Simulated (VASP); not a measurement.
# CdSe (Cadmoselite): excitons from the Bethe-Salpeter equation

What does the electron-hole attraction do to the spectrum of CdSe (Cadmoselite)? The cell is of the wurtzite type, one of the forms listed for this formula. The start is a cell from a database of measured crystal structures.

Program: VASP 6.6.1. Level of theory: LDA; plane waves and PAW (Cd, Se), in the first sound run; inputs show where later runs differ. Results are calculated unless marked as measured.

The database entry behind the starting cell differs from later determinations by our own check (inner coordinate of an old entry), so it need not match the best structure at ambient conditions.

## Step 1: The starting structure

The structure is hexagonal, space group P6_3mc (No. 186). Conventional cell: a = 4.300 Å, b = 4.300 Å, c = 7.020 Å, α = 90.00°, β = 90.00°, γ = 120.00°. Nearest to Cd lie 4 Se at 2.61 to 2.70 Å. Nearest to Se lie 4 Cd at 2.61 to 2.70 Å. Farther neighbours and most contacts between anions are not listed.

As a file:

```xyz
4
Lattice="4.3000 0.0000 0.0000 -2.1500 3.7239 0.0000 0.0000 0.0000 7.0200" Properties=species:S:1:pos:R:3 pbc="T T T"
Cd    2.1500    1.2413    3.5100
Cd    0.0000    2.4826    0.0000
Se    2.1500    1.2413    6.2127
Se    0.0000    2.4826    2.7027
```

## Step 2: Relaxation

The atoms are relaxed first inside the given cell, which is kept (ISIF = 2), since band edges depend on the positions.

The input, INCAR:

```
SYSTEM = CdSe
PREC = Accurate
ENCUT = 400
EDIFF = 1E-06
NELM = 100
ISMEAR = 0
SIGMA = 0.05
LREAL = .FALSE.
ALGO = Normal
GGA = CA
NBANDS = 24
LWAVE = .FALSE.
LCHARG = .FALSE.
KPAR = 8
IBRION = 2
NSW = 60
ISIF = 2
EDIFFG = -0.01
```

The input, POSCAR:

```
CdSe
1.0
    4.3000000000      0.0000000000      0.0000000000
   -2.1500000000      3.7239092363      0.0000000000
    0.0000000000      0.0000000000      7.0200000000
Cd Se
2 2
Direct
    0.6666666667      0.3333333333      0.5000000000
    0.3333333333      0.6666666667      0.0000000000
    0.6666666667      0.3333333333      0.8850000000
    0.3333333333      0.6666666667      0.3850000000
```

The input, KPOINTS:

```
Automatic mesh
0
Gamma
6 6 3
0 0 0
```

Potentials, in the order of the species: Cd and Se (PBE family, release 64).

Launch:

```console
$ mpirun -np 8 vasp_std
```

The log of the run:

```text
[banner, memory and clock lines left out]
running    8 mpi-ranks, on    1 nodes
 distrk:  each k-point on    1 cores,    8 groups
 distr:  one band on    1 cores,    1 groups

 POSCAR found type information on POSCAR CdSe
 POSCAR found :  2 types and       4 ions
|                                                                             |
|           W    W    AA    RRRRR   N    N  II  N    N   GGGG   !!!           |
|           W    W   A  A   R    R  NN   N  II  NN   N  G    G  !!!           |
|           W    W  A    A  R    R  N N  N  II  N N  N  G       !!!           |
|           W WW W  AAAAAA  RRRRR   N  N N  II  N  N N  G  GGG   !            |
|           WW  WW  A    A  R   R   N   NN  II  N   NN  G    G                |
|           W    W  A    A  R    R  N    N  II  N    N   GGGG   !!!           |
|                                                                             |
|     For optimal performance we recommend to set                             |
|       NCORE = 2 up to number-of-cores-per-socket                            |
|     NCORE specifies how many cores store one orbital (NPAR=cpu/NCORE).      |
|     This setting can greatly improve the performance of VASP for DFT.       |
|     The default, NCORE=1 might be grossly inefficient on modern             |
|     multi-core architectures or massively parallel machines. Do your        |
|     Unfortunately you need to use the default for GW and RPA                |
|     calculations (for HF NCORE is supported but not extensively tested      |
|     yet).                                                                   |
|                                                                             |

|                                                                             |
|               ----> ADVICE to this user running VASP <----                  |
|                                                                             |
|     You enforced a specific xc type in the INCAR file but a different       |
|     [... a line on the potential file left out ...]
|     I HOPE YOU KNOW WHAT YOU ARE DOING!                                     |
|                                                                             |

 LDA part: xc-table for (Slater(with rela. corr.)+CA(PZ))
 , standard interpolation
 POSCAR, INCAR and KPOINTS ok, starting setup
 FFT: planning ... GRIDC
 FFT: planning ... GRID_SOFT
 FFT: planning ... GRID
 WAVECAR not read
 entering main loop
       N       E                     dE             d eps       ncg     rms          rms(c)
DAV:   1     0.208517014331E+03    0.20852E+03   -0.15088E+04   672   0.110E+03
DAV:   2    -0.411982729449E+01   -0.21264E+03   -0.20769E+03   768   0.302E+02
DAV:   3    -0.143665697063E+02   -0.10247E+02   -0.10214E+02   832   0.678E+01
DAV:   4    -0.144360476470E+02   -0.69478E-01   -0.69461E-01   736   0.542E+00
DAV:   5    -0.144365920976E+02   -0.54445E-03   -0.54441E-03   848   0.436E-01    0.804E+00
DAV:   6    -0.136044008825E+02    0.83219E+00   -0.19197E+00   872   0.153E+01    0.642E+00
DAV:   7    -0.135686962290E+02    0.35705E-01   -0.52396E-01   768   0.394E+00    0.312E+00
DAV:   8    -0.135619649366E+02    0.67313E-02   -0.57212E-02   728   0.261E+00    0.337E-01
DAV:   9    -0.135605083172E+02    0.14566E-02   -0.96803E-03   784   0.122E+00    0.955E-02
DAV:  10    -0.135604541299E+02    0.54187E-04   -0.61878E-04   784   0.243E-01    0.538E-02
DAV:  11    -0.135604825265E+02   -0.28397E-04   -0.13822E-04   808   0.963E-02    0.205E-02
DAV:  12    -0.135604636837E+02    0.18843E-04   -0.70554E-05   768   0.782E-02    0.725E-03
DAV:  13    -0.135604642844E+02   -0.60072E-06   -0.73753E-06   832   0.149E-02
   1 F= -.13560464E+02 E0= -.13560464E+02  d E =-.135605E+02
 curvature:   0.00 expect dE= 0.000E+00 dE for cont linesearch  0.000E+00
 trial: gam= 0.00000 g(F)=  0.138E-01 g(S)=  0.000E+00 ort = 0.000E+00 (trialstep = 0.100E+01)
 search vector abs. value=  0.138E-01
 bond charge predicted
       N       E                     dE             d eps       ncg     rms          rms(c)
DAV:   1    -0.135686726406E+02   -0.82090E-02   -0.36724E+00   680   0.113E+01    0.336E-01
DAV:   2    -0.135719442995E+02   -0.32717E-02   -0.36788E-02   800   0.117E+00    0.126E-01
DAV:   3    -0.135718861979E+02    0.58102E-04   -0.25392E-04   768   0.113E-01    0.838E-02
DAV:   4    -0.135718565555E+02    0.29642E-04   -0.12699E-04   776   0.617E-02    0.129E-02
DAV:   5    -0.135718575393E+02   -0.98377E-06   -0.10714E-05   728   0.178E-02    0.605E-03
DAV:   6    -0.135718572069E+02    0.33240E-06   -0.38776E-07   440   0.339E-03
   2 F= -.13571857E+02 E0= -.13571857E+02  d E =-.113929E-01
 trial-energy change:   -0.011393  1 .order   -0.011359   -0.013835   -0.008883
 step:   2.6197(harm=  2.7936)  dis= 0.03384  next Energy=   -13.579195 (dE=-0.187E-01)
 bond charge predicted
       N       E                     dE             d eps       ncg     rms          rms(c)
DAV:   1    -0.135704386184E+02    0.14189E-02   -0.96518E+00   688   0.184E+01    0.565E-01
DAV:   2    -0.135791802482E+02   -0.87416E-02   -0.98299E-02   792   0.194E+00    0.211E-01
DAV:   3    -0.135790333214E+02    0.14693E-03   -0.67349E-04   776   0.187E-01    0.139E-01
DAV:   4    -0.135789572573E+02    0.76064E-04   -0.32084E-04   736   0.976E-02    0.216E-02
DAV:   5    -0.135789599503E+02   -0.26931E-05   -0.27575E-05   752   0.283E-02    0.994E-03
DAV:   6    -0.135789590159E+02    0.93449E-06   -0.11009E-06   536   0.567E-03
   3 F= -.13578959E+02 E0= -.13578959E+02  d E =-.184947E-01
 curvature:  -1.38 expect dE=-0.186E-04 dE for cont linesearch -0.186E-04
 trial: gam= 0.00000 g(F)=  0.135E-04 g(S)=  0.000E+00 ort =-0.432E-03 (trialstep = 0.132E+01)
 search vector abs. value=  0.135E-04
 reached required accuracy - stopping structural energy minimisation
```

Wall time 7.8 s (8 MPI ranks of Intel Xeon Platinum 8488C (Sapphire Rapids), shared host); peak memory 1.4 GiB.

Lines that name or quote the potential files are left out of all logs, and their timing lines are given in words.

OUTCAR, selected parts (step 2):

```text
ion  position               nearest neighbor table
   1  0.667  0.333  0.500-   4 2.61   4 2.61   4 2.61   3 2.70
   2  0.333  0.667  0.000-   3 2.61   3 2.61   3 2.61   4 2.70
   3  0.667  0.333  0.885-   2 2.61   2 2.61   2 2.61   1 2.70
   4  0.333  0.667  0.385-   1 2.61   1 2.61   1 2.61   2 2.70

  LATTYP: Found a hexagonal cell.
 ALAT       =     4.3000000000
 C/A-ratio  =     1.6325581395

 Subroutine GETGRP returns: Found 12 space group operations
 (whereof  6 operations were pure point group operations)

The static configuration has the point symmetry C_3v.
 The point group associated with its full space group is C_6v.

 Found     14 irreducible k-points:

   k-points           NKPTS =     14   k-points in BZ     NKDIM =     14   number of bands    NBANDS=     24

   dimension x,y,z NGX =    28 NGY =   28 NGZ =   48
   dimension x,y,z NGXF=    56 NGYF=   56 NGZF=   96

   ENCUT  =  400.0 eV  29.40 Ry    5.42 a.u.   7.01  7.01 11.45*2*pi/ulx,y,z

   NELECT =      36.0000    total number of electrons

 k-points in reciprocal lattice and weights: Automatic mesh
   0.00000000  0.00000000  0.00000000       0.009
   0.16666667 -0.00000000  0.00000000       0.056
   0.33333333 -0.00000000  0.00000000       0.056
   0.50000000 -0.00000000  0.00000000       0.028
   0.16666667  0.16666667  0.00000000       0.056
   0.33333333  0.16666667  0.00000000       0.111
   0.33333333  0.33333333  0.00000000       0.019
   0.00000000  0.00000000  0.33333333       0.019
   0.16666667 -0.00000000  0.33333333       0.111
[...]
0.33333333  0.16666667  0.33333333       0.222
   0.33333333  0.33333333  0.33333333       0.037

 average (electrostatic) potential at core
       1 -39.9604       2 -39.9604       3 -56.4096       4 -56.4096

 E-fermi :   0.8720

 k-point     1 :       0.0000    0.0000    0.0000
  band No.  band energies     occupation
    ...
     14      -0.1208      2.00000
     15      -0.1208      2.00000
     16       0.6072      2.00000
     17       0.6643      2.00000
     18       0.6643      2.00000
     19       1.0763      0.00000
     20       2.6654      0.00000
     21       6.3664      0.00000
     22       6.3664      0.00000
     23       6.6477      0.00000
    ...

 k-point     2 :       0.1667   -0.0000    0.0000
  band No.  band energies     occupation
    ...
     14      -1.2044      2.00000
     15      -0.8222      2.00000
     16      -0.4493      2.00000
     17       0.3941      2.00000
     18       0.4658      2.00000
     19       2.4770      0.00000
     20       3.6506      0.00000
     21       5.7208      0.00000
     22       6.7358      0.00000
     23       6.7358      0.00000
    ...

 k-point     3 :       0.3333   -0.0000    0.0000
  band No.  band energies     occupation
    ...
     14      -2.4852      2.00000
     15      -2.0583      2.00000
     16      -0.9975      2.00000
     17      -0.2247      2.00000
     18       0.0753      2.00000
     19       3.4705      0.00000
     20       3.9280      0.00000
     21       5.5441      0.00000
     22       6.3215      0.00000
     23       7.0149      0.00000
    ...

  Total       -1.2187733     -1.2187733     -1.1760426      0.0000000      0.0000000      0.0000000
  in kB      -17.3711612    -17.3711612    -16.7621218      0.0000000      0.0000000      0.0000000
  external PRESSURE =     -17.1681481 kB  Pullay stress =       0.0000000 kB

  energy-cutoff  :      400.00
  volume of cell :      112.41
      direct lattice vectors                 reciprocal lattice vectors
     4.300000000  0.000000000  0.000000000     0.232558140  0.134267504  0.000000000
    -2.150000000  3.723909236  0.000000000     0.000000000  0.268535009  0.000000000
     0.000000000  0.000000000  7.020000000     0.000000000  0.000000000  0.142450142

 POSITION                                       TOTAL-FORCE (eV/Angst)
 -----------------------------------------------------------------------------------
      2.15000      1.24130      3.54384         0.000000     -0.000000     -0.008353
     -0.00000      2.48261      0.03384        -0.000000      0.000000     -0.008353
      2.15000      1.24130      6.17886        -0.000000      0.000000      0.008353
     -0.00000      2.48261      2.66886        -0.000000     -0.000000      0.008353
 -----------------------------------------------------------------------------------
    total drift:                               -0.000000     -0.000000     -0.001054

  FREE ENERGIE OF THE ION-ELECTRON SYSTEM (eV)
  ---------------------------------------------------
  free  energy   TOTEN  =       -13.5789590159 eV

  energy  without entropy=      -13.5789590158  energy(sigma->0) =      -13.57895902

 reached required accuracy - stopping structural energy minimisation

[... 3 further parts left out ...]
```

CONTCAR:

```
CdSe
   1.00000000000000
     4.2999999999999998    0.0000000000000000    0.0000000000000000
    -2.1499999999999999    3.7239092362999999    0.0000000000000000
     0.0000000000000000    0.0000000000000000    7.0199999999999996
  Cd              Se
     2     2
Direct
     0.6666666667000030    0.3333333332999970    0.5048206219514616
     0.3333333332999970    0.6666666667000030    0.0048206219514615
     0.6666666667000030    0.3333333332999970    0.8801793780485364
     0.3333333332999970    0.6666666667000030    0.3801793780485365
```

The PAW data sets were made with PBE, though LDA sets exist; this is a small mismatch. The run keeps the 12 symmetry operations of its start, so it cannot find a distortion of lower symmetry.

The steps of the relaxation:

| step | energy less that of the first step (eV) | largest force (eV/Å) |
| --- | --- | --- |
| 1 | 0.0000 | 0.2678 |
| 2 | -0.0114 | 0.1719 |
| 3 | -0.0185 | 0.0084 |

The atoms that moved most (Å):

| atom | dx | dy | dz | length |
| --- | --- | --- | --- | --- |
| Se3 | 0.000 | 0.000 | -0.034 | 0.034 |
| Cd1 | 0.000 | 0.000 | 0.034 | 0.034 |
| Cd2 | 0.000 | 0.000 | 0.034 | 0.034 |
| Se4 | 0.000 | 0.000 | -0.034 | 0.034 |

Final coordinates:

```
Cd Se
1.0
     4.30000    0.00000    0.00000
    -2.15000    3.72391    0.00000
     0.00000    0.00000    7.02000
Cd Se
2 2
Direct
  0.66667 0.33333 0.50482
  0.33333 0.66667 0.00482
  0.66667 0.33333 0.88018
  0.33333 0.66667 0.38018
```

This step gave:

* free energy (TOTEN): -13.58 eV
* Fermi energy: 0.872 eV
* pressure: -1.717 GPa

At LDA, with these data sets, the largest force is down to 0.0084 eV/Å.

(Continued in part 2 of 5.)

[Lines on the potential files, build, host, timing and source positions are cut from VASP's logs without a mark.]

[Logs are printed without paths, hosts, clocks, repeated set-up lines and the standing remarks that a program may print on its own settings, such as how far it seeks lower states.]

[Hosts, paths, dates, database ids (printed as entryN), source tags and the programs' standing remarks are cut or masked in the printed files.]

[Pressures printed for these runs are not shown converged in the cutoff: they can be off by several GPa and have the wrong sign.]

[In band tables of VASP the shares of atoms and orbitals are scaled to a sum of 1 inside the atoms' spheres.]
